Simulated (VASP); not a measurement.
VASP runs on Bi$_{2}$S$_{3}$ (space group Pnma) share one base input (PBE GGA, plane waves, VASP's PBE PAW potentials (set 64)) and change the settings named in each case.

INCAR:
```
ALGO = Normal
EDIFF = 1E-6
ENCUT = 300
GGA = PE
ISIF = 2
ISMEAR = 0
LASPH = .TRUE.
LCHARG = .FALSE.
LMAXMIX = 4
LREAL = Auto
LWAVE = .FALSE.
NELM = 100
PREC = Accurate
SIGMA = 0.01
SYSTEM = Bi2S3
```

File POSCAR:
```
Bi2S3
1
   11.4985230000     0.0000000000     0.0000000000
    0.0000000000     3.9650080000     0.0000000000
    0.0000000000     0.0000000000    11.0691030000
Bi S
8 12
Direct
  0.0175500000   0.2500000000   0.3263400000
  0.9824500000   0.7500000000   0.6736600000
  0.4824500000   0.7500000000   0.8263400000
  0.5175500000   0.2500000000   0.1736600000
  0.1564700000   0.7500000000   0.0326400000
  0.8435300000   0.2500000000   0.9673600000
  0.3435300000   0.2500000000   0.5326400000
  0.6564700000   0.7500000000   0.4673600000
  0.4517900000   0.7500000000   0.3712500000
  0.5482100000   0.2500000000   0.6287500000
  0.0482100000   0.2500000000   0.8712500000
  0.9517900000   0.7500000000   0.1287500000
  0.1216000000   0.7500000000   0.4435500000
  0.8784000000   0.2500000000   0.5564500000
  0.3784000000   0.2500000000   0.9435500000
  0.6216000000   0.7500000000   0.0564500000
  0.7106400000   0.2500000000   0.3086600000
  0.2893600000   0.7500000000   0.6913400000
  0.7893600000   0.7500000000   0.8086600000
  0.2106400000   0.2500000000   0.1913400000
```

File KPOINTS:
```
Automatic mesh
0
Gamma
2 5 2
0 0 0
```

POTCAR, in this order: Bi_d S (PBE.64 set). Program: vasp_std.

```json
[
 {"change": "base run", "E(σ→0) (eV/atom)": "-4.3690", "pressure (GPa)": "2.64", "largest force (eV/Å)": "0.351"},
 {"change": "KPOINTS 1×1×1 Γ-centred mesh", "E(σ→0) (eV/atom)": "-3.2414", "pressure (GPa)": "11.94", "largest force (eV/Å)": "0.343"},
 {"change": "KPOINTS 1×2×1 Γ-centred mesh", "E(σ→0) (eV/atom)": "-4.3022", "pressure (GPa)": "3.44", "largest force (eV/Å)": "0.317"},
 {"change": "KPOINTS 1×3×1 Γ-centred mesh", "E(σ→0) (eV/atom)": "-4.3631", "pressure (GPa)": "2.70", "largest force (eV/Å)": "0.393"},
 {"change": "KPOINTS 1×3×2 Γ-centred mesh", "E(σ→0) (eV/atom)": "-4.3674", "pressure (GPa)": "2.66", "largest force (eV/Å)": "0.328"},
 {"change": "KPOINTS 2×4×2 Γ-centred mesh", "E(σ→0) (eV/atom)": "-4.3701", "pressure (GPa)": "2.61", "largest force (eV/Å)": "0.352"},
 {"change": "KPOINTS 2×6×2 Γ-centred mesh", "E(σ→0) (eV/atom)": "-4.3688", "pressure (GPa)": "2.65", "largest force (eV/Å)": "0.352"},
 {"change": "KPOINTS 3×7×3 Γ-centred mesh", "E(σ→0) (eV/atom)": "-4.3688", "pressure (GPa)": "2.65", "largest force (eV/Å)": "0.353"},
 {"change": "KPOINTS 3×8×3 Γ-centred mesh", "E(σ→0) (eV/atom)": "-4.3689", "pressure (GPa)": "2.65", "largest force (eV/Å)": "0.353"},
 {"change": "KPOINTS 4×9×4 Γ-centred mesh", "E(σ→0) (eV/atom)": "-4.3689", "pressure (GPa)": "2.65", "largest force (eV/Å)": "0.353"},
 {"change": "KPOINTS 4×11×4 Γ-centred mesh", "E(σ→0) (eV/atom)": "-4.3690", "pressure (GPa)": "2.65", "largest force (eV/Å)": "0.353"},
 {"change": "KPOINTS 5×13×5 Γ-centred mesh", "E(σ→0) (eV/atom)": "-4.3689", "pressure (GPa)": "2.65", "largest force (eV/Å)": "0.353"},
 {"change": "GGA_COMPAT = .FALSE., LNONCOLLINEAR = .TRUE., LSORBIT = .TRUE., MAGMOM = 0.0 0.0 0.0 0.0 0.0 0.0 0.0 0.0 0.0 0.0 0.0 0.0 0.0 0.0 0.0 0.0 0.0 0.0 0.0 0.0 0.0 0.0 0.0 0.0 0.0 0.0 0.0 0.0 0.0 0.0 0.0 0.0 0.0 0.0 0.0 0.0 0.0 0.0 0.0 0.0 0.0 0.0 0.0 0.0 0.0 0.0 0.0 0.0 0.0 0.0 0.0 0.0 0.0 0.0 0.0 0.0 0.0 0.0 0.0 0.0, program vasp_ncl", "E(σ→0) (eV/atom)": "-4.6045", "pressure (GPa)": "2.94", "largest force (eV/Å)": "0.368"}
]
```
 Energies of different potentials or functionals have different zeros.  Unless said otherwise, spin-orbit coupling is left out, though it shifts the bands of the heavy elements here. At 300 eV the pressure can carry a Pulay error.

Left out are runs that ran out of time, are held back, or changed the cell or the kind of run, fixed moments of cells without a moment, rows past the twelfth, gaps on odd meshes, pressures of charged cells and columns that move by less than the noise.

The structure comes from a computed database's Bi2S3 entry. The cell was not relaxed at this level, forces remain on its atoms, its lattice was scaled by up to 2.5 %.
